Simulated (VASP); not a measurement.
# CrN (Pm-3m) in VASP: notebook

One crystal, CrN, is run at these levels: PBEsol, r2SCAN+U; tasks: atomic charges, electron localisation function, single point.

Everything below comes from runs of VASP 6.6.1. Logs are shortened: lines on timing, memory, paths and dates and some standing lists are left out, and cuts for length are marked.

## 1. The structure

Symmetry: Pm-3m, No. 221, cubic system. The conventional cell has a = 2.606 Å, b = 2.606 Å, c = 2.606 Å, α = 90.00°, β = 90.00°, γ = 90.00°. Cr (site symmetry m-3m) has 8 N at 2.26 Å as nearest neighbours. Around N (site symmetry m-3m) lie 8 Cr at 2.26 Å.

The cell comes from a database or a generator and needn't be the stable form of this composition.

## 2. Atomic charges, PBEsol, collinear spin, ferromagnetic start

Input file INCAR:

```
SYSTEM = CrN
ALGO = Fast
EDIFF = 1E-7
ENCUT = 520
GGA = PS
ISIF = 2
ISMEAR = 0
ISPIN = 2
LASPH = .True.
LCHARG = .True.
LELF = .True.
LMAXMIX = 4
LORBIT = 11
LREAL = .False.
LVHAR = .True.
LWAVE = .False.
MAGMOM = 3 0
NELM = 100
PREC = Accurate
SIGMA = 0.02
```

Input file KPOINTS:

```
k-points
0
Gamma
  10 10 10
  0 0 0
```

Input file POSCAR:

```
CrN
1.0
    2.6064777300      0.0000000000      0.0000000000
    0.0000000000      2.6064777300      0.0000000000
    0.0000000000      0.0000000000      2.6064777300
Cr N
1 1
Direct
    0.0000000000      0.0000000000      0.0000000000
    0.5000000000      0.5000000000      0.5000000000
```

Potentials or basis: VASP PAW PBE potentials, release 64 (Cr_pv, N).

The run is started by

```sh
$ cat potpaw_PBE.64/Cr_pv/POTCAR potpaw_PBE.64/N/POTCAR > POTCAR
$ mpirun -np 1 vasp_std > vasp.out
```

OUTCAR:

```text
SYSTEM = CrN
   EDIFF = 1E-7
   ENCUT = 520
   GGA = PS
   ISIF = 2
   ISMEAR = 0
   ISPIN = 2
   LASPH = .True.
   LORBIT = 11
   LREAL = .False.
   NELM = 100
   PREC = Accurate

 ion  position               nearest neighbor table
   1  0.000  0.000  0.000-   2 2.26   2 2.26   2 2.26   2 2.26   2 2.26   2 2.26   2 2.26   2 2.26

   2  0.500  0.500  0.500-   1 2.26   1 2.26   1 2.26   1 2.26   1 2.26   1 2.26   1 2.26   1 2.26

  LATTYP: Found a simple cubic cell.
 ALAT       =     2.6064777300

  Lattice vectors:

 A1 = (   2.6064777300,   0.0000000000,   0.0000000000)
 A2 = (   0.0000000000,   2.6064777300,   0.0000000000)
 A3 = (   0.0000000000,   0.0000000000,   2.6064777300)

Analysis of symmetry for initial positions (statically):
=====================================================================
 Subroutine PRICEL returns:
 Original cell was already a primitive cell.

 Routine SETGRP: Setting up the symmetry group for a
 simple cubic supercell.

 Subroutine GETGRP returns: Found 48 space group operations
 (whereof 48 operations were pure point group operations)
 out of a pool of 48 trial point group operations.

The static configuration has the point symmetry O_h .

Analysis of symmetry for dynamics (positions and initial velocities):
=====================================================================
 Subroutine PRICEL returns:
 Original cell was already a primitive cell.

 Routine SETGRP: Setting up the symmetry group for a
 simple cubic supercell.

 Subroutine GETGRP returns: Found 48 space group operations
 (whereof 48 operations were pure point group operations)
 out of a pool of 48 trial point group operations.

The dynamic configuration has the point symmetry O_h .

Analysis of structural, dynamic, and magnetic symmetry:
=====================================================================
 Subroutine PRICEL returns:
 Original cell was already a primitive cell.

 Routine SETGRP: Setting up the symmetry group for a
 simple cubic supercell.

 Subroutine GETGRP returns: Found 48 space group operations
 (whereof 48 operations were pure point group operations)
 out of a pool of 48 trial point group operations.

The overall configuration has the point symmetry O_h .

 Subroutine INISYM returns: Found 48 space group operations
 (whereof 48 operations are pure point group operations),
 and found     1 'primitive' translations

----------------------------------------------------------------------------------------

                                     Primitive cell

  volume of cell :      17.7077

  direct lattice vectors                    reciprocal lattice vectors
     2.606477730  0.000000000  0.000000000     0.383659522  0.000000000  0.000000000
     0.000000000  2.606477730  0.000000000     0.000000000  0.383659522  0.000000000
     0.000000000  0.000000000  2.606477730     0.000000000  0.000000000  0.383659522

  length of vectors
     2.606477730  2.606477730  2.606477730     0.383659522  0.383659522  0.383659522

  position of ions in fractional coordinates (direct lattice)
     0.000000000  0.000000000  0.000000000
     0.500000000  0.500000000  0.500000000

  ion indices of the primitive-cell ions
   primitive index   ion index
                 1           1
                 2           2

----------------------------------------------------------------------------------------

 KPOINTS: k-points

Automatic generation of k-mesh.
 Grid dimensions read from file:
 generate k-points for:   10   10   10

 Generating k-lattice:

  Cartesian coordinates                     Fractional coordinates (reciprocal lattice)
     0.038365952  0.000000000  0.000000000     0.100000000  0.000000000  0.000000000
     0.000000000  0.038365952  0.000000000     0.000000000  0.100000000  0.000000000
     0.000000000  0.000000000  0.038365952     0.000000000  0.000000000  0.100000000

  Length of vectors
     0.038365952  0.038365952  0.038365952

  Shift w.r.t. Gamma in fractional coordinates (k-lattice)
     0.000000000  0.000000000  0.000000000

 Subroutine IBZKPT returns following result:
 ===========================================

 Found     56 irreducible k-points:

 Following reciprocal coordinates:
            Coordinates               Weight
  0.000000  0.000000  0.000000      1.000000
  0.100000  0.000000  0.000000      6.000000
  0.200000  0.000000  0.000000      6.000000
  0.300000  0.000000  0.000000      6.000000
  0.400000  0.000000  0.000000      6.000000
  0.500000  0.000000  0.000000      3.000000
[... 16 lines left out ...]
  0.200000  0.100000  0.100000     24.000000
  0.300000  0.100000  0.100000     24.000000
 [... further k-points ...]
   k-points           NKPTS =     56   k-points in BZ     NKDIM =     56   number of bands    NBANDS=     14
   number of dos      NEDOS =    301   number of ions     NIONS =      2
   total plane-waves  NPLWV =   8000
   dimension x,y,z NGX =    20 NGY =   20 NGZ =   20
   dimension x,y,z NGXF=    40 NGYF=   40 NGZF=   40
   ions per type =               1   1
   NGX,Y,Z   is equivalent  to a cutoff of  12.76, 12.76, 12.76 a.u.
   NGXF,Y,Z  is equivalent  to a cutoff of  25.51, 25.51, 25.51 a.u.
 SYSTEM =  CrN
   PREC   = accura    normal or accurate (medium, high low for compatibility)
   ISTART =      0    job   : 0-new  1-cont  2-samecut
   ICHARG =      2    charge: 1-file 2-atom 10-const
   ISPIN  =      2    spin polarized calculation?
   LNONCOLLINEAR =      F non collinear calculations
   LSORBIT =      F    spin-orbit coupling
   LASPH  =      T    aspherical Exc in radial PAW
   ENCUT  =  520.0 eV  38.22 Ry    6.18 a.u.   4.85  4.85  4.85*2*pi/ulx,y,z
   NELM   =    100;   NELMIN=  2; NELMDL= -5     # of ELM steps
   EDIFF  = 0.1E-06   stopping-criterion for ELM
   LREAL  =      F    real-space projection
   EDIFFG = 0.1E-05   stopping-criterion for IOM
   NSW    =      0    number of steps for IOM
   IBRION =     -1    ionic relax: 0-MD 1-quasi-New 2-CG
   NFREE  =      0    steps in history (QN), initial steepest desc. (CG)
   ISIF   =      2    stress and relaxation
   ISYM   =      2    0-nonsym 1-usesym 2-fastsym
   POTIM  = 0.5000    time-step for ionic-motion
   TEBEG  =    0.0;   TEEND  =   0.0 temperature during run
   PSTRESS=    0.0 pullay stress
   NELECT =      17.0000    total number of electrons
   NUPDOWN=      -1.0000    fix difference up-down
   EMIN   =  10.00;   EMAX   =-10.00  energy-range for DOS
   EFERMI =   0.00;   METHOD = LEGACY
   ISMEAR =     0;   SIGMA  =   0.02  broadening in eV -4-tet -1-fermi 0-gaus
   EFERMI_NEDOS =   21; number of points for ismear=-14 and -15
   IALGO  =     68    algorithm
   IMIX   =      4    mixing-type and parameters
     AMIX     =   0.40;   BMIX     =  1.00
     AMIX_MAG =   1.60;   BMIX_MAG =  1.00
  volume/ion in A,a.u.               =       8.85        59.75
  Fermi-wavevector in a.u.,A,eV,Ry     =   1.614992  3.051893 35.486717  2.608200
  Thomas-Fermi vector in A             =   2.709812
   LORBIT       =     11    0 simple, 1 ext, 2 COOP (PROOUT), +10 PAW based schemes
   GGA     = PS    functional components
   LHFCALC =     F    Hartree Fock is set to
   AEXX    =    0.0000 exact exchange contribution
   IVDW    =     0    specifies the selected vdW correction
   LEPSILON=     F    determine dielectric tensor
   LRPA    =     F    only Hartree local field effects (RPA)
 spin polarized calculation
 RMM-DIIS sequential band-by-band and
 Gauss-broadening in eV      SIGMA  =   0.02
  energy-cutoff  :      520.00
  volume of cell :       17.71
 maximum number of plane-waves:       488
 NGX is ok and might be reduce to    20
   NGX =  9   NGY =  9   NGZ =  9

 number of electron      17.0000005 magnetization       1.0722254

 Free energy of the ion-electron system (eV)
  ---------------------------------------------------
  ext. energy  EPLUGINS =         0.00000000
  ---------------------------------------------------
  free energy    TOTEN  =       -18.55412692 eV

  energy without entropy =      -18.55371042  energy(sigma->0) =      -18.55391867

 E-fermi :  10.1297     XC(G=0): -13.7504

 val. band max:       10.1134512987   @ k =   0.4000   0.1000   0.1000
 cond. band min:      10.1324133157   @ k =   0.4000   0.3000   0.3000
 fundamental gap:      0.0189620170
 Fermi energy:        10.1297421150

 spin component 1

 k-point     1 :       0.0000    0.0000    0.0000
  band No.  band energies     occupation
      1     -33.7199      1.00000
      2     -33.7199      1.00000
      3     -33.7199      1.00000
      4      -6.9777      1.00000
      5       6.7541      1.00000
      6       6.7541      1.00000
      7       9.1422      1.00000
      8       9.1422      1.00000
      9       9.1422      1.00000
     10      10.3056      0.00000
     11      10.3056      0.00000
     12      10.3056      0.00000
     13      15.7181      0.00000
     14      16.1802      0.00000

 k-point     2 :       0.1000    0.0000    0.0000
  band No.  band energies     occupation
      1     -33.7593      1.00000
      2     -33.7163      1.00000
      3     -33.7163      1.00000
      4      -6.8147      1.00000
      5       6.4217      1.00000
      6       6.8124      1.00000
      7       8.6755      1.00000
      8       8.6755      1.00000
      9       9.0257      1.00000
     10      10.3203      0.00000
[... 362 lines left out ...]
 k-point    24 :       0.3000    0.1000    0.1000
  band No.  band energies     occupation
      1     -33.9763      1.00000
      2     -33.7318      1.00000
      3     -33.7275      1.00000
      4      -5.4599      1.00000
      5       3.9116      1.00000
      6       6.5430      1.00000
      7       7.3268      1.00000
      8       7.8151      1.00000
      9       9.9044      1.00000
     10      10.4932      0.00000
     11      11.7075      0.00000
     12      12.3998      0.00000
     13      16.1647      0.00000
     14      18.8646      0.00000

 [... further k-points ...]

 spin component 2

 k-point     1 :       0.0000    0.0000    0.0000
  band No.  band energies     occupation
      1     -32.4353      1.00000
      2     -32.4353      1.00000
      3     -32.4353      1.00000
      4      -7.1211      1.00000
      5       7.5289      1.00000
      6       7.5290      1.00000
      7       8.8694      1.00000
      8       8.8694      1.00000
      9       8.8694      1.00000
     10      11.7089      0.00000
     11      11.7089      0.00000
     12      11.7089      0.00000
     13      15.9422      0.00000
     14      17.9633      0.00000

 k-point     2 :       0.1000    0.0000    0.0000
  band No.  band energies     occupation
      1     -32.4768      1.00000
      2     -32.4316      1.00000
      3     -32.4316      1.00000
      4      -6.9619      1.00000
      5       6.8841      1.00000
      6       7.5920      1.00000
      7       8.6585      1.00000
      8       8.6585      1.00000
      9       9.1205      1.00000
     10      11.7251      0.00000
[... 362 lines left out ...]
 k-point    24 :       0.3000    0.1000    0.1000
  band No.  band energies     occupation
      1     -32.7050      1.00000
      2     -32.4480      1.00000
      3     -32.4432      1.00000
      4      -5.6463      1.00000
      5       3.9955      1.00000
      6       6.9255      1.00000
      7       7.5640      1.00000
      8       8.5956      1.00000
      9      10.8613      0.00000
     10      11.5714      0.00000
     11      12.5880      0.00000
     12      13.1278      0.00000
     13      17.9498      0.00000
     14      19.0098      0.00000

 [... further k-points ...]

------------------------ aborting loop because EDIFF is reached ----------------------------------------

  FORCE on cell =-STRESS in cart. coord.  units (eV):
  Direction    XX          YY          ZZ          XY          YZ          ZX
  --------------------------------------------------------------------------------------
  -------------------------------------------------------------------------------------
  Total       -4.1270203     -4.1270203     -4.1270203     -0.0000000     -0.0000000      0.0000000
  in kB     -373.4093048   -373.4093048   -373.4093048     -0.0000000     -0.0000000      0.0000000
  external PRESSURE =    -373.4093048 kB  Pullay stress =       0.0000000 kB

 VOLUME and BASIS-vectors are now :
 -----------------------------------------------------------------------------
  energy-cutoff  :      520.00
  volume of cell :       17.71
      direct lattice vectors                 reciprocal lattice vectors
     2.606477730  0.000000000  0.000000000     0.383659522  0.000000000  0.000000000
     0.000000000  2.606477730  0.000000000     0.000000000  0.383659522  0.000000000
     0.000000000  0.000000000  2.606477730     0.000000000  0.000000000  0.383659522

 POSITION                                       TOTAL-FORCE (eV/Angst)
 -----------------------------------------------------------------------------------
      0.00000      0.00000      0.00000         0.000000      0.000000      0.000000
      1.30324      1.30324      1.30324         0.000000      0.000000      0.000000
 -----------------------------------------------------------------------------------
    total drift:                               -0.000000      0.000000      0.000000

  FREE ENERGIE OF THE ION-ELECTRON SYSTEM (eV)
  ---------------------------------------------------
  free  energy   TOTEN  =       -18.5541269194 eV

  energy  without entropy=      -18.5537104218  energy(sigma->0) =      -18.55391867

 total charge

# of ion       s       p       d       tot
------------------------------------------
    1        0.277   6.294   4.188  10.759
    2        1.263   2.303   0.000   3.566
--------------------------------------------------
tot          1.540   8.596   4.188  14.325

 magnetization (x)

# of ion       s       p       d       tot
------------------------------------------
    1        0.010   0.019   1.210   1.239
    2        0.001  -0.179   0.000  -0.177
--------------------------------------------------
tot          0.011  -0.160   1.210   1.062
```

Wall time 52 s (1 thread of AMD EPYC, shared host); peak memory 0.11 GiB.

What came out:

| Property | Result |
| --- | --- |
| Free energy | -18.5541 eV |
| Pressure | -37.3 GPa |
| Band gap on the k mesh | none (metal or under the smearing width) |
| Net moment | 1.07 μB per cell |
| Site moments | Cr +1.24; N -0.18 μB |
| Valence electrons inside the program's atomic spheres | Cr 10.76; N 3.57 |

Levels at points of the mesh, in eV from the Fermi level:
Spin up:
| k point | band 7 | band 8 | band 9 | band 10 | band 11 | band 12 |
| --- | --- | --- | --- | --- | --- | --- |
| (0.00, 0.00, 0.00) | -0.99 | -0.99 | -0.99 | 0.18 | 0.18 | 0.18 |
| (0.50, 0.00, 0.00) | -3.25 | -2.72 | 0.33 | 1.25 | 3.02 | 3.02 |
| (0.50, 0.50, 0.00) | -2.61 | -0.91 | -0.91 | -0.09 | 0.22 | 1.37 |
| (0.50, 0.50, 0.50) | -7.10 | 1.44 | 1.44 | 3.22 | 3.22 | 3.22 |
Spin down:
```
           k point  band 6  band 7  band 8  band 9  band 10  band 11
(0.00, 0.00, 0.00)   -2.60   -1.26   -1.26   -1.26     1.58     1.58
(0.50, 0.00, 0.00)   -2.81   -2.81   -1.88    1.75     2.05     3.60
(0.50, 0.50, 0.00)   -5.51   -1.84   -0.13    0.40     0.40     1.02
(0.50, 0.50, 0.50)   -6.83   -6.83    2.44    2.44     4.04     4.04
```

Caveat: the pressure on the cell as given is tens of GPa; the PAW data sets were made with another functional, which shifts forces and pressure a little; a cell with one magnetic atom can't hold antiferromagnetic order, which such compounds often take.

## 3. Electron localisation function, PBEsol, collinear spin, ferromagnetic start

Input file INCAR:

```
SYSTEM = CrN
PREC = Accurate ; ENCUT = 520
EDIFF = 1E-6 ; ISMEAR = 0
SIGMA = 0.02 ; LREAL = .FALSE.
LASPH = .TRUE. ; NELM = 120
ALGO = Fast ; ISIF = 2
LWAVE = .FALSE. ; LCHARG = .TRUE.
ISPIN = 2 ; MAGMOM = 3 0
LORBIT = 11 ; LMAXMIX = 4
GGA = PS ; LELF = .TRUE.
```

Input file KPOINTS:

```
Automatic mesh
0
G
  10 10 10
  0 0 0
```

POSCAR is that of step 2.

Potentials or basis: VASP PAW PBE potentials, release 64 (Cr_pv, N).

The run is started by

```sh
$ cat potpaw_PBE.64/Cr_pv/POTCAR potpaw_PBE.64/N/POTCAR > POTCAR
$ mpirun -np 1 vasp_std > vasp.out
```

Wall time 56 s (1 thread of AMD EPYC, shared host); peak memory 0.11 GiB.

The run converged. Its results:

```
Free energy                                           : -18.5541 eV
Pressure                                              : -37.4 GPa
Band gap on the k mesh                                : none (metal or under the smearing width)
Net moment                                            : 1.07 μB per cell
Site moments                                          : Cr +1.24; N -0.18 μB
Valence electrons inside the program's atomic spheres : Cr 10.76; N 3.57
```

Levels at points of the mesh, in eV from the Fermi level:
Spin up:
```csv
k point,band 7,band 8,band 9,band 10,band 11,band 12
"(0.00, 0.00, 0.00)",-0.99,-0.99,-0.99,0.18,0.18,0.18
"(0.50, 0.00, 0.00)",-3.25,-2.72,0.33,1.25,3.02,3.02
"(0.50, 0.50, 0.00)",-2.61,-0.91,-0.91,-0.09,0.22,1.37
"(0.50, 0.50, 0.50)",-7.10,1.44,1.44,3.22,3.22,3.22
```
Spin down:
| k point | band 5 | band 6 | band 7 | band 8 | band 9 | band 10 | band 11 | band 12 |
| --- | --- | --- | --- | --- | --- | --- | --- | --- |
| (0.00, 0.00, 0.00) | -2.60 | -2.60 | -1.26 | -1.26 | -1.26 | 1.58 | 1.58 | 1.58 |
| (0.50, 0.00, 0.00) | -8.25 | -2.81 | -2.81 | -1.89 | 1.75 | 2.05 | 3.60 | 3.60 |
| (0.50, 0.50, 0.00) | -5.51 | -5.51 | -1.84 | -0.13 | 0.40 | 0.40 | 1.02 | 2.37 |
| (0.50, 0.50, 0.50) | -6.83 | -6.83 | -6.83 | 2.44 | 2.44 | 4.04 | 4.04 | 4.04 |

Caveat: the pressure on the cell as given is tens of GPa; the PAW data sets were made with another functional, which shifts forces and pressure a little; a cell with one magnetic atom can't hold antiferromagnetic order, which such compounds often take. With open d or f shells a metallic result of PBEsol can be an artefact of self-interaction; +U or a hybrid may open a gap.

(Continued in part 2 of 2.)
